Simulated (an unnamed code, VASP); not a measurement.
## BaMg2B2: VASP beside the unnamed code

```
Ba Mg B
1.0
     0.00000    4.34683    0.00000
     4.34683    0.00000    0.00000
     2.17341    2.17341   -5.18348
Ba Mg B
1 2 2
Direct
  0.00000 0.00000 0.00000
  0.75000 0.25000 0.50000
  0.25000 0.75000 0.50000
  0.38800 0.38800 0.22400
  0.61200 0.61200 0.77600
```

The cell was built by a generator and needn't be a form met in nature.

Alike in both runs: task relaxation of cell and atoms; functional PBE; k mesh 7 × 7 × 7; no spin polarisation.

|  | VASP | unnamed code |
| --- | --- | --- |
| version | VASP 6.6.1 | unnamed code |
| potentials or method | VASP PAW PBE potentials, release 64 (Ba_sv, Mg, B) | PAW plane waves |
| plane-wave cutoff (eV) | 600 | 420 |
| occupations | fermi-dirac, width 0.1 eV | fermi-dirac |
| valence electrons in the cell | 20 | 36 |

The unnamed code gave:

```
relaxed volume (Å³/atom)                                     : 18.31
relaxed cell length with the largest relative difference (Å) : 5.603
energy change over the relaxation (meV/atom)                 : -202
```

Task: What did VASP give for the same quantities?

Result: Relaxed volume (Å³/atom): 18.45; relaxed cell length with the largest relative difference (Å): 5.630; energy change over the relaxation (meV/atom): -197.

The two sets of potentials don't hold the same shells in valence.

The runs have no spin-orbit coupling, so splittings on Ba are missing.

Time and hardware:

|  | VASP | unnamed code |
| --- | --- | --- |
| wall time | not given | 43 s |
| run on | 1 core | 2 threads |
| processor | Intel Xeon 6975P-C (Granite Rapids) | Arm Neoverse V2 |
| launch command | `mpirun -np 1 vasp_std > vasp.out` | `dft run input.yaml --threads 2 --pin off --max-ram 3584MiB --backend cpu --events-out ev --progress --plain --runs-dir out` |

Each run was timed once on a host shared with other jobs, which can slow it. The unnamed code's time covers its whole relaxation, of 9 steps. The unnamed code was a development build. These times show the scale of the cost.
